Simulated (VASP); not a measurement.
These are PBE GGA, VASP's PBE PAW potentials (set 64) (plane waves; VASP) values and carry that method's errors.

VASP input:

File KPOINTS:
```
kpoints
0
G
 6 6 6
```

**INCAR**
```
! general
SYSTEM =KI
PREC   =Accurate
ENCUT  =300
LREAL  =.FALSE.
LASPH  =.TRUE.

! electronic loop
EDIFF  =1E-6   ! SCF stop (eV)
NELM   =100   ! most electronic steps
ALGO   =Normal   ! blocked Davidson
LMAXMIX=4   ! l cut-off of mixed one-centre charges

! smearing
ISMEAR =0
SIGMA  =0.01   ! width (eV)

! functional
GGA    =PE

! ions
ISIF   =2   ! forces and stress, cell fixed

! output
LWAVE  =.FALSE.
LCHARG =.FALSE.
```

POSCAR:
```
KI
5.009760
  0.0000000000   0.7071067277   0.7071067277
  0.7071067277   0.0000000000   0.7071067277
  0.7071067277   0.7071067277   0.0000000000
K I
1 1
Direct
 -0.0003540000  -0.0017200000   0.0001060000
  0.5003540000   0.5017200000   0.4998940000
```

POTCAR, in this order: K_sv I (PBE.64 set). Program: vasp_std.

### Question
What will the output report for the number of irreducible k-points (NKPTS), largest plane-wave count, number of space-group operations, FFT grid (NGX, NGY, NGZ)?

### Answer

```json
{
  "number of irreducible k-points (NKPTS)": "112",
  "largest_plane_wave_count": "1067",
  "number_of_space_group_operations": "1",
  "FFT grid (NGX, NGY, NGZ)": "28 × 28 × 28"
}
```

The structure comes from a computed database's KI entry; how it stands against other phases isn't given here. The cell was not relaxed at this level, atoms are displaced from their ideal sites. The run is one of a series of settings (GGA = PE, KPOINTS 6×6×6 Γ-centred mesh against the base run), some of them coarse on purpose.
